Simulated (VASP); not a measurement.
LaAs (distorted zincblende): one PBEsol single-point calculation in two programs

```cif
data_structure
_symmetry_space_group_name_H-M 'P 1'
_symmetry_Int_Tables_number 1
_cell_length_a 4.8868
_cell_length_b 4.7512
_cell_length_c 4.6498
_cell_angle_alpha 60.604
_cell_angle_beta 57.815
_cell_angle_gamma 60.164
_cell_volume 75.41
loop_
_atom_site_label
_atom_site_type_symbol
_atom_site_fract_x
_atom_site_fract_y
_atom_site_fract_z
_atom_site_occupancy
La1 La 0.93980 0.00730 0.08380 1
As1 As 0.25500 0.19370 0.25480 1
```

The two codes use different PAW datasets and cutoffs. VASP's cell holds 16 valence electrons and the unnamed code's 26. The unnamed code's stress includes a Pulay correction; VASP's doesn't.

Cutoffs: 520 eV in VASP, 420 eV in the unnamed code. k meshes: 6×6×6 and 6×6×6.

|  | VASP | unnamed code |
| --- | --- | --- |
| gap between bands v and c on the k mesh | 1.05 eV | 1.06 eV |
| least direct gap on the k mesh | 1.19 eV | 1.21 eV |
| pressure | 2.0 GPa | 2.0 GPa |
| largest force | 1.91 eV/Å | 1.89 eV/Å |

Forces (eV/Å), VASP:

```tsv
atom	Fx	Fy	Fz
La	-1.841	-0.248	-0.439
As	1.841	0.248	0.439
```

unnamed code:

| atom | Fx | Fy | Fz |
| --- | --- | --- | --- |
| La | -1.825 | -0.245 | -0.433 |
| As | 1.825 | 0.245 | 0.433 |

Timing: the PBEsol single point behind this (2 atoms in its input) needed 2.9 min of wall time on one MPI rank of Intel Xeon Platinum 8488C. The command was `mpirun -np 1 vasp_std`. The host was shared with other jobs, which can slow a run.
